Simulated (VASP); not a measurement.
Given:

```
CELL_PARAMETERS angstrom
      3.26421    -2.05747     0.00000
      3.26421     2.05747     0.00000
      0.00000     0.00000     8.40240
ATOMIC_POSITIONS crystal
  Cl 0.87296 0.12553 0.60736
  Cl 0.11119 0.88151 0.39033
  Cl 0.61653 0.37029 0.10262
  Cl 0.39931 0.62267 0.89969
```

Calculation: PBE GGA, VASP's PBE PAW potentials (set 64) (plane waves; VASP). Numerical set-up: 300 eV cut-off, 7×7×3 Γ-centred mesh, Gaussian smearing of 0.010 eV, potentials Cl.

At this cut-off the stress carries a Pulay error, which pulls relaxed volumes low. PBE without a dispersion correction also misses most of the attraction between Cl₂ molecules, so the relaxed cell isn't a reliable guide to the real crystal's volume. Energy and stress use the plane-wave basis of the starting cell.

**Question.** The ions, cell shape and volume are relaxed. Which structure does the run end with?

**Answer.** 
```
CELL_PARAMETERS angstrom
      3.35000    -2.07931    -0.00024
      3.34938     2.07847     0.00118
      0.00136     0.00082     8.31281
ATOMIC_POSITIONS crystal
  Cl 0.87911 0.12042 0.60668
  Cl 0.10720 0.88703 0.39343
  Cl 0.62169 0.38006 0.10655
  Cl 0.39200 0.61250 0.89334
```
Space group P2_1 (4), at a tolerance of 0.03 Å. The crystal without displaced atoms has space group Cmce (64); the run stops slightly off that symmetry, which doesn't show that P2_1 is a distinct phase.

**Question.** How do energy and volume change from the first to the last step?

**Answer.** The energy (σ→0) changes by -15.5 meV/atom and the volume by +2.6 %, in 32 ionic steps. The table lists only the first 25, so its last row isn't the end of the run.

```csv
step,E(σ→0) (eV),max force (eV/Å),pressure (GPa),volume (Å³)
1,-7.2597,0.928,0.30,112.86
2,-7.2478,0.939,0.11,113.68
3,-7.3084,0.143,-0.01,113.25
4,-7.3106,0.216,0.60,113.26
5,-7.3113,0.102,0.40,113.26
6,-7.3152,0.124,0.29,114.23
7,-7.3182,0.201,0.08,116.12
8,-7.3196,0.071,-0.20,117.13
9,-7.3198,0.040,-0.13,116.90
10,-7.3200,0.055,-0.02,116.73
11,-7.3200,0.057,-0.02,116.72
12,-7.3203,0.047,0.00,116.56
13,-7.3208,0.062,0.05,116.08
14,-7.3205,0.105,0.16,115.13
15,-7.3209,0.076,0.09,115.77
16,-7.3211,0.034,0.04,115.71
17,-7.3212,0.028,0.00,115.67
18,-7.3212,0.029,0.01,115.67
19,-7.3213,0.033,0.05,115.66
20,-7.3213,0.032,0.06,115.67
21,-7.3214,0.033,0.05,115.72
22,-7.3215,0.035,0.04,115.80
23,-7.3217,0.038,0.04,115.96
24,-7.3218,0.046,0.04,116.29
25,-7.3217,0.064,-0.14,116.52
```

The structure comes from a computed database's Cl2 entry; how it stands against other phases isn't given here. In the starting cell atoms are displaced from their ideal sites. This run relaxes it. The run is one of a series of settings (EDIFFG = -0.01, IBRION = 2, ISIF = 3, NSW = 50 against the base run), some of them coarse on purpose.
